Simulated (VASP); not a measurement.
Energy against volume of AlB$_{2}$ (AlB2 type). Level of theory: revPBE GGA, VASP's PBE PAW potentials (set 64) (plane waves; VASP 6.6.1). Settings: 520 eV cut-off, 12×12×9 Γ-centred mesh, first-order Methfessel-Paxton smearing of 0.10 eV, potentials Al B.

Shape and ions are relaxed at each volume.

| V (Å³/atom) | E (eV/atom) |
|---|---|
| 8.180 | -5.51425 |
| 8.441 | -5.52868 |
| 8.703 | -5.53316 |
| 8.964 | -5.52994 |

**Question.** Fit these four points and predict the energy of the run at 9.225 Å³/atom.

**Answer.** A cubic in V^(−2/3), the third-order Birch-Murnaghan form, passes through the four points with V0 = 8.71 Å³/atom and B0 = 155 GPa, and gives -5.5209 eV/atom there. The run gave -5.5193 eV/atom, +1.6 meV/atom from the fit; all five points give B0 = 166 GPa.

The compound is AlB2 in the AlB2 type structure. It was relaxed first.
